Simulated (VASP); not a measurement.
```xyz
2
Lattice="0.0000 2.9905 2.9905 2.9905 0.0000 2.9905 2.9905 2.9905 0.0000" Properties=species:S:1:pos:R:3 pbc="T T T"
Sn     0.0000     0.0000     0.0000
Te     2.9905     2.9905     2.9905
```

The numbers are results of PBEsol GGA, VASP's PBE PAW potentials (set 64) (plane waves; VASP), not measurements. Numerical set-up: 500 eV cut-off, 8×8×8 Γ-centred mesh, Gaussian smearing of 0.050 eV, potentials Sn_d Te.

Energy and stress use the plane-wave basis of the starting cell. That cell is already compressed: its computed pressure is about 9.9 GPa.

Problem. The ions, cell shape and volume at an external pressure of 20.0 GPa are relaxed. Predict the relaxed structure.

Solution. 
```xyz
2
Lattice="0.0000 2.8969 2.8969 2.8969 0.0000 2.8969 2.8969 2.8969 0.0000" Properties=species:S:1:pos:R:3 pbc="T T T"
Sn     2.8969     2.8969     5.7939
Te     2.8969     2.8969     2.8969
```
Space group Fm-3m (225), at a tolerance of 0.03 Å.

Problem. How do energy and volume change from the first to the last step?

Solution. The energy (σ→0) changes by +219.4 meV/atom and the volume by -9.1 %, in 4 ionic steps.

The structure was generated: SnTe was put into the rock salt type (Fm-3m), which need not be its known phase. This run relaxes it under an external pressure of 20 GPa. Symmetry was kept, so distortions that lower it aren't found.
